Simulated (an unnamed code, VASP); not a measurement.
One calculation of SnSeS, two programs

The input INCAR:

```
ALGO = Normal
DIPOL = 0.5 0.5 0.500
EDIFF = 1E-6
ENCUT = 520
GGA = PE
GGA_COMPAT = F
IDIPOL = 3
ISIF = 2
ISMEAR = 0
IVDW = 12
LASPH = T
LCHARG = F
LDIPOL = T
LORBIT = 11
LORBMOM = T
LREAL = F
LSORBIT = T
LWAVE = F
MAGMOM = 0 0 0 0 0 0 0 0 0
NBANDS = 39
NELM = 150
PREC = Accurate
SIGMA = 0.02
```

File KPOINTS:

```
k-points
0
Gamma
  9 9 1
```

Contents of POSCAR:

```
SnSeS
1.0
    3.7451203710      0.0000000000      0.0000000000
   -1.8725601855      3.2433693815      0.0000000000
    0.0000000000      0.0000000000     32.0000000000
Sn S Se
1 1 1
Direct
    0.0000000000      0.0000000000      0.5016379067
    0.3333333333      0.6666666667      0.5473668181
    0.6666666667      0.3333333333      0.4509952752
```

Input for the unnamed code:

```yaml
crystal:
  lattice:
    - [3.745120371, 0.0, 0.0]
    - [-1.8725601855, 3.2433693815, 0.0]
    - [0.0, 0.0, 32.0]
  atoms:
    - { symbol: Sn, position: [0.0, 0.0, 0.5016379067] }
    - { symbol: S, position: [0.3333333333, 0.6666666667, 0.5473668181] }
    - { symbol: Se, position: [0.6666666667, 0.3333333333, 0.4509952752] }
  periodic: [true, true, false]
basis:
  ecutwfc: 420
kpoints:
  mp_grid: { grid: [9, 9, 1] }
  band_path:
    path:
      - [0, 0, 0]
      - [0.5, 0, 0]
      - [0.333333333333, 0.333333333333, 0]
      - [0, 0, 0]
    npoints: 16
hamiltonian:
  xc: pbe
  dispersion: d3bj
scf:
  occupations: { method: gaussian, width: 0.02 }
output:
  forces: true
  stress: true
  eigenvalues: true
  populations: true
magnetization:
  noncollinear: true
  spin_orbit: true
```

Alike in both runs: task single point; functional PBE; dispersion D3(BJ); k mesh 9 × 9 × 1; occupations gaussian, width 0.02 eV; non-collinear spin, spin-orbit coupling.

|  | VASP | unnamed code |
| --- | --- | --- |
| version | VASP 6.6.1 | unnamed code |
| potentials or method | VASP PAW PBE potentials, release 64 (Sn_d, S, Se) | plane waves, PAW |
| plane-wave cutoff (eV) | 520 | 420 |
| valence electrons in the cell | 26 | 36 |

```csv
,VASP,unnamed code,unnamed code less VASP
gap on the k mesh at the Fermi level (eV),0.85,0.85,+0.005
least direct gap on the mesh (eV),1.41,1.41,+0.004
rms of the force components (eV/Å),0.009,0.003,-0.0065
net moment per atom (μB),0.00,0.00,0.000
dispersion energy (meV/atom),-242.2,-242.2,+0.04
```

Atom by atom the forces differ by 0.007 eV/Å (rms over components). The functional is the same, so the differences come from potentials, cutoffs and numerics. The two sets of potentials don't hold the same shells in valence.
